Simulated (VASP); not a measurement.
# SrO in VASP: how settings move the PBE single point

The PBE single point of SrO built on the rocksalt prototype, under -1.5 % shear in the xy plane is repeated with altered inputs. Which of them can be trusted?

Program: VASP 6.6.1. PAW datasets, plane waves. Spin-unpolarised throughout; all numbers are computed.

## Step 1: Starting point

The cell comes from an earlier relaxation with r2SCAN in another program, then strained, with the atoms relaxed again.

Space group Immm (No. 71), orthorhombic; a = 3.621 Å, b = 3.676 Å, c = 5.160 Å in the conventional setting, 17.17 Å³ an atom. Around Sr lie 6 O at 2.58 Å; around O lie 6 Sr at 2.58 Å.

Structure file:

```cif
data_structure
_symmetry_space_group_name_H-M 'P 1'
_symmetry_Int_Tables_number 1
_cell_length_a 3.6486
_cell_length_b 3.6486
_cell_length_c 3.6212
_cell_angle_alpha 60.248
_cell_angle_beta 60.248
_cell_angle_gamma 60.496
_cell_volume 34.34
loop_
_atom_site_label
_atom_site_type_symbol
_atom_site_fract_x
_atom_site_fract_y
_atom_site_fract_z
_atom_site_occupancy
Sr1 Sr 0.00000 0.00000 0.00000 1
O1 O 0.50000 0.50000 0.50000 1
```

## Step 2: Baseline

Contents of INCAR:

```
ENCUT = 520.000000
SIGMA = 0.020000
EDIFF = 1.00e-07
GGA = PE
PREC = Accurate
IBRION = -1
ISIF = 2
ISMEAR = -1
NBANDS = 15
NELM = 120
NSW = 0
LASPH = .TRUE.
LCHARG = .FALSE.
LWAVE = .FALSE.
LREAL = .FALSE.
```

Contents of KPOINTS:

```
KPOINTS created by Atomic Simulation Environment
0
Gamma
8 8 8
0 0 0
```

Contents of POSCAR:

```
Sr O
 1.0000000000000000
    -0.0193491924750000    2.5798923271250001    2.5798923271248126
     2.5798923271250001   -0.0193491924750000    2.5798923271248126
     2.5605431347000001    2.5605431347000001    0.0000000000496251
 Sr  O
   1   1
Cartesian
  0.0000000000000000  0.0000000000000000  0.0000000000000000
  2.5605431346750001  2.5605431346750001  2.5798923271496257
```

A file KPOINTS_OPT adds named points for the levels; it doesn't enter the self-consistent loop.

Potentials: the recommended PBE PAW datasets, 16 valence electrons.

On the command line:

```
$ mpirun -np 1 vasp_std
```

The closing lines of the self-consistent loop in OSZICAR:

```text
DAV:  13    -0.120466098398E+02   -0.25442E-07   -0.15594E-06  3193   0.109E-02    0.332E-03
DAV:  14    -0.120466096611E+02    0.17865E-06   -0.13698E-07  3747   0.280E-03    0.223E-03
DAV:  15    -0.120466096536E+02    0.74624E-08   -0.85139E-09  1684   0.880E-04
   1 F= -.12046610E+02 E0= -.12046610E+02  d E =-.972274E-13
```

It took 48 s on 1 MPI rank of Intel Xeon Platinum 8488C, shared host; peak memory 0.22 GiB.

Values of the reference: energy (σ→0) -12.0466 eV, pressure 2.36 GPa, gap on the mesh 3.25 eV.

## Step 3: Altered input 1

Changes to INCAR since step 2:

```diff
@@ -9,3 +9,2 @@
 NBANDS = 15
-NELM = 120
 NSW = 0
@@ -15 +14,3 @@
 LREAL = .FALSE.
+ISYM = -1
+NELM = 80
```

Contents of KPOINTS:

```
KPOINTS created by Atomic Simulation Environment
0
Gamma
4 4 4
0 0 0
```

POSCAR is that of step 2.

On the command line:

```
$ mpirun -np 1 vasp_std
```

Printed to the terminal (iteration lines stand in OSZICAR):

```text
POSCAR found type information on POSCAR SrO
 POSCAR found :  2 types and       2 ions
 LDA part: xc-table for (Slater+PW92), standard interpolation
 POSCAR, INCAR and KPOINTS ok, starting setup
 FFT: planning ... GRIDC
 FFT: planning ... GRID_SOFT
 FFT: planning ... GRID
 WAVECAR not read
 entering main loop
```

OSZICAR:

```text
N       E                     dE             d eps       ncg     rms          rms(c)
DAV:   1     0.693473276656E+02    0.69347E+02   -0.84445E+03  1920   0.104E+03
DAV:   2    -0.112037339715E+02   -0.80551E+02   -0.73815E+02  2728   0.220E+02
DAV:   3    -0.141889420538E+02   -0.29852E+01   -0.29726E+01  2469   0.389E+01
DAV:   4    -0.142461986529E+02   -0.57257E-01   -0.57250E-01  2362   0.519E+00
DAV:   5    -0.142475141454E+02   -0.13155E-02   -0.13155E-02  2439   0.616E-01    0.162E+01
DAV:   6    -0.121919621488E+02    0.20556E+01   -0.67503E+00  1920   0.193E+01    0.191E+01
DAV:   7    -0.120520359381E+02    0.13993E+00   -0.30947E-01  2109   0.480E+00    0.111E+01
DAV:   8    -0.120410913239E+02    0.10945E-01   -0.11679E-01  2235   0.340E+00    0.411E-01
DAV:   9    -0.120424650733E+02   -0.13737E-02   -0.57469E-03  2453   0.472E-01    0.230E-01
DAV:  10    -0.120429414300E+02   -0.47636E-03   -0.44024E-04  2004   0.195E-01    0.938E-02
DAV:  11    -0.120430963851E+02   -0.15496E-03   -0.15365E-04  1976   0.903E-02    0.290E-02
DAV:  12    -0.120431132120E+02   -0.16827E-04   -0.27740E-05  2004   0.383E-02    0.316E-02
DAV:  13    -0.120431134186E+02   -0.20658E-06   -0.18051E-06  2109   0.117E-02    0.323E-03
DAV:  14    -0.120431133376E+02    0.80970E-07   -0.14076E-07  2475   0.286E-03
   1 F= -.12043113E+02 E0= -.12043113E+02  d E =-.911304E-12
```

OUTCAR, selected sections:

```text
k-points           NKPTS =     64   k-points in BZ     NKDIM =     64   number of bands    NBANDS=     15

   NELECT =      16.0000    total number of electrons

   dimension x,y,z NGX =    28 NGY =   28 NGZ =   28
   dimension x,y,z NGXF=    56 NGYF=   56 NGZF=   56

  energy-cutoff  :      520.00
  volume of cell :       34.34
      direct lattice vectors                 reciprocal lattice vectors
    -0.019349192  2.579892327  2.579892327    -0.192363809  0.192363809  0.193806538
     2.579892327 -0.019349192  2.579892327     0.192363809 -0.192363809  0.193806538
     2.560543135  2.560543135  0.000000000     0.195271071  0.195271071 -0.193806538

 k-points in reciprocal lattice and weights: KPOINTS created by Atomic Simulation Env
   0.00000000  0.00000000  0.00000000       0.016
   0.25000000  0.00000000  0.00000000       0.016
   0.50000000  0.00000000  0.00000000       0.016
  -0.25000000 -0.00000000 -0.00000000       0.016
   0.00000000  0.25000000  0.00000000       0.016
   0.25000000  0.25000000  0.00000000       0.016
   0.50000000  0.25000000  0.00000000       0.016
  -0.25000000  0.25000000  0.00000000       0.016
[... 56 more k-points ...]

 E-fermi :   2.1210

 k-point     1 :       0.0000    0.0000    0.0000
  band No.  band energies     occupation
      1     -30.8126      2.00000
      2     -13.4549      2.00000
      3     -12.4641      2.00000
      4     -12.4609      2.00000
      5     -12.4570      2.00000
      6       1.6067      2.00000
      7       1.6221      2.00000
      8       1.6392      2.00000
      9       5.5259      0.00000
     10       7.7114      0.00000
     11       7.8015      0.00000
     12       7.8953      0.00000
     13       9.9484      0.00000
     14       9.9488      0.00000
     15      14.2800      0.00000

 k-point     2 :       0.2500    0.0000    0.0000
  band No.  band energies     occupation
      1     -30.7488      2.00000
      2     -14.3967      2.00000
      3     -12.4982      2.00000
      4     -12.4977      2.00000
      5     -11.6749      2.00000
      6       0.3481      2.00000
      7       1.0063      2.00000
      8       1.0446      2.00000
      9       7.5286      0.00000
     10       7.7785      0.00000
     11       8.8626      0.00000
     12       8.9976      0.00000
     13      11.3514      0.00000
     14      11.3517      0.00000
     15      17.1423      0.00000

 k-point     3 :       0.5000    0.0000    0.0000
  band No.  band energies     occupation
      1     -30.6838      2.00000
      2     -14.9698      2.00000
      3     -12.5384      2.00000
      4     -12.5325      2.00000
      5     -11.2557      2.00000
      6      -0.5307      2.00000
      7       0.5008      2.00000
      8       0.5515      2.00000
      9       8.1040      0.00000
     10       9.9805      0.00000
     11      10.2995      0.00000
     12      10.4411      0.00000
     13      13.4117      0.00000
     14      13.4299      0.00000
     15      16.1906      0.00000

[... the tables of k-points 4 to 64 left out ...]

  Total        0.5121793      0.5121794      0.5088610      0.1747827      0.0000048      0.0000049
  in kB       23.8958381     23.8958455     23.7410225      8.1545257      0.0002244      0.0002307
  external PRESSURE =      23.8442353 kB  Pullay stress =       0.0000000 kB

 POSITION                                       TOTAL-FORCE (eV/Angst)
 -----------------------------------------------------------------------------------
      0.00000      0.00000      0.00000         0.000000      0.000000      0.000000
      2.56054      2.56054      2.57989        -0.000000     -0.000000     -0.000000
 -----------------------------------------------------------------------------------
    total drift:                                0.000000     -0.000000     -0.000000

  FREE ENERGIE OF THE ION-ELECTRON SYSTEM (eV)
  ---------------------------------------------------
  free  energy   TOTEN  =       -12.0431133376 eV

  energy  without entropy=      -12.0431133376  energy(sigma->0) =      -12.04311334
```

Wall time 30 s (1 MPI rank of Intel Xeon Platinum 8488C, shared host); peak memory 0.18 GiB.

Changed: ISYM = -1, NELM = 80, mesh 4×4×4. VASP runs to the end. Against the reference the energy moves by +1.7 meV/atom.

## Step 4: Altered input 2

Changes to INCAR since step 2:

```diff
@@ -9,3 +9,2 @@
 NBANDS = 15
-NELM = 120
 NSW = 0
@@ -15 +14,3 @@
 LREAL = .FALSE.
+ALGO = Normal
+NELM = 64
```

KPOINTS is that of step 2.

POSCAR is that of step 2.

On the command line:

```
$ mpirun -np 1 vasp_std
```

Standard output, without the iteration lines:

```text
POSCAR found type information on POSCAR SrO
 POSCAR found :  2 types and       2 ions
 LDA part: xc-table for (Slater+PW92), standard interpolation
 POSCAR, INCAR and KPOINTS ok, starting setup
 FFT: planning ... GRIDC
 FFT: planning ... GRID_SOFT
 FFT: planning ... GRID
 WAVECAR not read
 entering main loop
```

OSZICAR:

```text
N       E                     dE             d eps       ncg     rms          rms(c)
DAV:   1     0.673236802496E+02    0.67324E+02   -0.84550E+03  2850   0.104E+03
DAV:   2    -0.111039924562E+02   -0.78428E+02   -0.72462E+02  3885   0.220E+02
DAV:   3    -0.141867404078E+02   -0.30827E+01   -0.30695E+01  3747   0.391E+01
DAV:   4    -0.142460475121E+02   -0.59307E-01   -0.59301E-01  3542   0.534E+00
DAV:   5    -0.142477560513E+02   -0.17085E-02   -0.17085E-02  3634   0.705E-01    0.162E+01
DAV:   6    -0.121980755412E+02    0.20497E+01   -0.67027E+00  2920   0.194E+01    0.190E+01
DAV:   7    -0.120554419968E+02    0.14263E+00   -0.30357E-01  3361   0.488E+00    0.110E+01
DAV:   8    -0.120446631233E+02    0.10779E-01   -0.11950E-01  3725   0.345E+00    0.413E-01
DAV:   9    -0.120459866064E+02   -0.13235E-02   -0.58667E-03  3556   0.485E-01    0.233E-01
DAV:  10    -0.120464446189E+02   -0.45801E-03   -0.44106E-04  3193   0.197E-01    0.865E-02
DAV:  11    -0.120465913920E+02   -0.14677E-03   -0.14691E-04  3067   0.896E-02    0.273E-02
DAV:  12    -0.120466098143E+02   -0.18422E-04   -0.27805E-05  3067   0.386E-02    0.228E-02
DAV:  13    -0.120466098398E+02   -0.25442E-07   -0.15594E-06  3193   0.109E-02    0.332E-03
DAV:  14    -0.120466096611E+02    0.17865E-06   -0.13698E-07  3747   0.280E-03    0.223E-03
DAV:  15    -0.120466096536E+02    0.74624E-08   -0.85139E-09  1684   0.880E-04
   1 F= -.12046610E+02 E0= -.12046610E+02  d E =-.972274E-13
```

Parts of OUTCAR:

```text
k-points           NKPTS =     95   k-points in BZ     NKDIM =     95   number of bands    NBANDS=     15

   NELECT =      16.0000    total number of electrons

   dimension x,y,z NGX =    28 NGY =   28 NGZ =   28
   dimension x,y,z NGXF=    56 NGYF=   56 NGZF=   56

  energy-cutoff  :      520.00
  volume of cell :       34.34
      direct lattice vectors                 reciprocal lattice vectors
    -0.019349192  2.579892327  2.579892327    -0.192363809  0.192363809  0.193806538
     2.579892327 -0.019349192  2.579892327     0.192363809 -0.192363809  0.193806538
     2.560543135  2.560543135  0.000000000     0.195271071  0.195271071 -0.193806538

 k-points in reciprocal lattice and weights: KPOINTS created by Atomic Simulation Env
   0.00000000  0.00000000  0.00000000       0.002
   0.12500000  0.00000000  0.00000000       0.008
   0.25000000  0.00000000  0.00000000       0.008
   0.37500000  0.00000000  0.00000000       0.008
   0.50000000  0.00000000  0.00000000       0.004
   0.12500000  0.12500000  0.00000000       0.004
   0.25000000  0.12500000  0.00000000       0.008
   0.37500000  0.12500000  0.00000000       0.008
[... 87 more k-points ...]

 E-fermi :   2.1202

 k-point     1 :       0.0000    0.0000    0.0000
  band No.  band energies     occupation
      1     -30.8114      2.00000
      2     -13.4619      2.00000
      3     -12.4631      2.00000
      4     -12.4598      2.00000
      5     -12.4559      2.00000
      6       1.6000      2.00000
      7       1.6154      2.00000
      8       1.6325      2.00000
      9       5.5235      0.00000
     10       7.7113      0.00000
     11       7.8015      0.00000
     12       7.8952      0.00000
     13       9.9485      0.00000
     14       9.9489      0.00000
     15      14.2775      0.00000

 k-point     2 :       0.1250    0.0000    0.0000
  band No.  band energies     occupation
      1     -30.7928      2.00000
      2     -13.8335      2.00000
      3     -12.4714      2.00000
      4     -12.4680      2.00000
      5     -12.1352      2.00000
      6       1.1571      2.00000
      7       1.4173      2.00000
      8       1.4447      2.00000
      9       6.2107      0.00000
     10       7.6140      0.00000
     11       8.0672      0.00000
     12       8.1926      0.00000
     13      10.3477      0.00000
     14      10.3487      0.00000
     15      15.2320      0.00000

 k-point     3 :       0.2500    0.0000    0.0000
  band No.  band energies     occupation
      1     -30.7476      2.00000
      2     -14.4006      2.00000
      3     -12.4971      2.00000
      4     -12.4966      2.00000
      5     -11.6772      2.00000
      6       0.3428      2.00000
      7       1.0003      2.00000
      8       1.0386      2.00000
      9       7.5258      0.00000
     10       7.7767      0.00000
     11       8.8623      0.00000
     12       8.9974      0.00000
     13      11.3507      0.00000
     14      11.3510      0.00000
     15      17.1407      0.00000

[... the tables of k-points 4 to 95 left out ...]

  Total        0.5067498      0.5067498      0.5034500      0.1742438      0.0000000      0.0000000
  in kB       23.6425233     23.6425233     23.4885746      8.1293818      0.0000000      0.0000000
  external PRESSURE =      23.5912071 kB  Pullay stress =       0.0000000 kB

 POSITION                                       TOTAL-FORCE (eV/Angst)
 -----------------------------------------------------------------------------------
      0.00000      0.00000      0.00000        -0.000000     -0.000000     -0.000000
      2.56054      2.56054      2.57989         0.000000      0.000000      0.000000
 -----------------------------------------------------------------------------------
    total drift:                                0.000000      0.000000      0.000000

  FREE ENERGIE OF THE ION-ELECTRON SYSTEM (eV)
  ---------------------------------------------------
  free  energy   TOTEN  =       -12.0466096536 eV

  energy  without entropy=      -12.0466096536  energy(sigma->0) =      -12.04660965
```

It took 48 s on 1 MPI rank of Intel Xeon Platinum 8488C, shared host; peak memory 0.19 GiB.

Changed: ALGO = Normal, NELM = 64. VASP runs to the end. Against the reference the energy moves by less than 0.1 meV/atom. These tags change the road and not the goal, and the results agree.

## Step 5: Altered input 3

Contents of INCAR:

```
SIGMA = 0.020000
EDIFF = 1.00e-07
GGA = PE
PREC = Accurate
IBRION = -1
ISIF = 2
ISMEAR = -1
NBANDS = 15
NSW = 0
LASPH = .TRUE.
LCHARG = .FALSE.
LWAVE = .FALSE.
LMAXMIX = 4
ENCUT = 450
LREAL = Auto
NELM = 68
```

KPOINTS is that of step 2.

POSCAR is that of step 2.

On the command line:

```
$ mpirun -np 1 vasp_std
```

Standard output, without the iteration lines:

```text
POSCAR found type information on POSCAR SrO
 POSCAR found :  2 types and       2 ions
 -----------------------------------------------------------------------------
|                                                                             |
|                                                                             |
|     You have a (more or less) 'small supercell' and for smaller cells       |
|     it is recommended to use the reciprocal-space projection scheme!        |
|     The real-space optimization is not efficient for small cells and it     |
|     is also less accurate ...                                               |
|     Therefore, set LREAL=.FALSE. in the INCAR file.                         |
|                                                                             |
 -----------------------------------------------------------------------------

 LDA part: xc-table for (Slater+PW92), standard interpolation
 POSCAR, INCAR and KPOINTS ok, starting setup
 FFT: planning ... GRIDC
 FFT: planning ... GRID_SOFT
 FFT: planning ... GRID
 WAVECAR not read
 entering main loop
```

OSZICAR:

```text
N       E                     dE             d eps       ncg     rms          rms(c)
DAV:   1     0.621372392280E+02    0.62137E+02   -0.77912E+03  2866   0.926E+02
DAV:   2    -0.114728613810E+02   -0.73610E+02   -0.67052E+02  3969   0.206E+02
DAV:   3    -0.142009664728E+02   -0.27281E+01   -0.27147E+01  3700   0.362E+01
DAV:   4    -0.142436826711E+02   -0.42716E-01   -0.42713E-01  3557   0.446E+00
DAV:   5    -0.142445779991E+02   -0.89533E-03   -0.89533E-03  3671   0.484E-01    0.165E+01
DAV:   6    -0.121993959102E+02    0.20452E+01   -0.66110E+00  2913   0.192E+01    0.191E+01
DAV:   7    -0.120595944384E+02    0.13980E+00   -0.29608E-01  3361   0.477E+00    0.111E+01
DAV:   8    -0.120480984531E+02    0.11496E-01   -0.11556E-01  3704   0.337E+00    0.412E-01
DAV:   9    -0.120494594630E+02   -0.13610E-02   -0.59155E-03  3577   0.475E-01    0.229E-01
DAV:  10    -0.120499295626E+02   -0.47010E-03   -0.41009E-04  3144   0.187E-01    0.867E-02
DAV:  11    -0.120500843646E+02   -0.15480E-03   -0.15425E-04  3060   0.902E-02    0.302E-02
DAV:  12    -0.120501031743E+02   -0.18810E-04   -0.28838E-05  3046   0.387E-02    0.233E-02
DAV:  13    -0.120501031999E+02   -0.25551E-07   -0.16297E-06  3179   0.113E-02    0.343E-03
DAV:  14    -0.120501030227E+02    0.17713E-06   -0.14618E-07  3735   0.285E-03    0.211E-03
DAV:  15    -0.120501029930E+02    0.29743E-07   -0.11271E-08  1698   0.105E-03
   1 F= -.12050103E+02 E0= -.12050103E+02  d E =-.914479E-13
```

OUTCAR, selected sections:

```text
k-points           NKPTS =     95   k-points in BZ     NKDIM =     95   number of bands    NBANDS=     15

   NELECT =      16.0000    total number of electrons

   dimension x,y,z NGX =    28 NGY =   28 NGZ =   28
   dimension x,y,z NGXF=    56 NGYF=   56 NGZF=   56

  energy-cutoff  :      450.00
  volume of cell :       34.34
      direct lattice vectors                 reciprocal lattice vectors
    -0.019349192  2.579892327  2.579892327    -0.192363809  0.192363809  0.193806538
     2.579892327 -0.019349192  2.579892327     0.192363809 -0.192363809  0.193806538
     2.560543135  2.560543135  0.000000000     0.195271071  0.195271071 -0.193806538

 k-points in reciprocal lattice and weights: KPOINTS created by Atomic Simulation Env
   0.00000000  0.00000000  0.00000000       0.002
   0.12500000  0.00000000  0.00000000       0.008
   0.25000000  0.00000000  0.00000000       0.008
   0.37500000  0.00000000  0.00000000       0.008
   0.50000000  0.00000000  0.00000000       0.004
   0.12500000  0.12500000  0.00000000       0.004
   0.25000000  0.12500000  0.00000000       0.008
   0.37500000  0.12500000  0.00000000       0.008
[... 87 more k-points ...]

 E-fermi :   2.1199

 k-point     1 :       0.0000    0.0000    0.0000
  band No.  band energies     occupation
      1     -30.8121      2.00000
      2     -13.4603      2.00000
      3     -12.4629      2.00000
      4     -12.4597      2.00000
      5     -12.4558      2.00000
      6       1.5985      2.00000
      7       1.6140      2.00000
      8       1.6308      2.00000
      9       5.5221      0.00000
     10       7.7111      0.00000
     11       7.8013      0.00000
     12       7.8950      0.00000
     13       9.9488      0.00000
     14       9.9492      0.00000
     15      14.2773      0.00000

 k-point     2 :       0.1250    0.0000    0.0000
  band No.  band energies     occupation
      1     -30.7936      2.00000
      2     -13.8327      2.00000
      3     -12.4713      2.00000
      4     -12.4680      2.00000
      5     -12.1350      2.00000
      6       1.1551      2.00000
      7       1.4157      2.00000
      8       1.4430      2.00000
      9       6.2094      0.00000
     10       7.6139      0.00000
     11       8.0671      0.00000
     12       8.1924      0.00000
     13      10.3482      0.00000
     14      10.3492      0.00000
     15      15.2318      0.00000

 k-point     3 :       0.2500    0.0000    0.0000
  band No.  band energies     occupation
      1     -30.7484      2.00000
      2     -14.4001      2.00000
      3     -12.4971      2.00000
      4     -12.4966      2.00000
      5     -11.6771      2.00000
      6       0.3407      2.00000
      7       0.9983      2.00000
      8       1.0366      2.00000
      9       7.5256      0.00000
     10       7.7760      0.00000
     11       8.8622      0.00000
     12       8.9973      0.00000
     13      11.3516      0.00000
     14      11.3518      0.00000
     15      17.1405      0.00000

[... the tables of k-points 4 to 95 left out ...]

  Total        0.3574678      0.3574678      0.3552079      0.1734702      0.0000000      0.0000000
  in kB       16.6777396     16.6777396     16.5723035      8.0932905      0.0000000      0.0000000
  external PRESSURE =      16.6425943 kB  Pullay stress =       0.0000000 kB

 POSITION                                       TOTAL-FORCE (eV/Angst)
 -----------------------------------------------------------------------------------
      0.00000      0.00000      0.00000        -0.000000      0.000000     -0.000000
      2.56054      2.56054      2.57989         0.000000     -0.000000      0.000000
 -----------------------------------------------------------------------------------
    total drift:                                0.000000      0.000000      0.000000

  FREE ENERGIE OF THE ION-ELECTRON SYSTEM (eV)
  ---------------------------------------------------
  free  energy   TOTEN  =       -12.0501029930 eV

  energy  without entropy=      -12.0501029930  energy(sigma->0) =      -12.05010299
```

Wall time 96 s (1 MPI rank of Intel Xeon Platinum 8488C, shared host); peak memory 0.16 GiB.

Changed: LMAXMIX = 4, ENCUT = 450, LREAL = Auto, NELM = 68. The run ends normally. Against the reference the energy moves by -1.7 meV/atom; the pressure goes from 2.4 to 1.7 GPa.

[end of part 1 of 2]
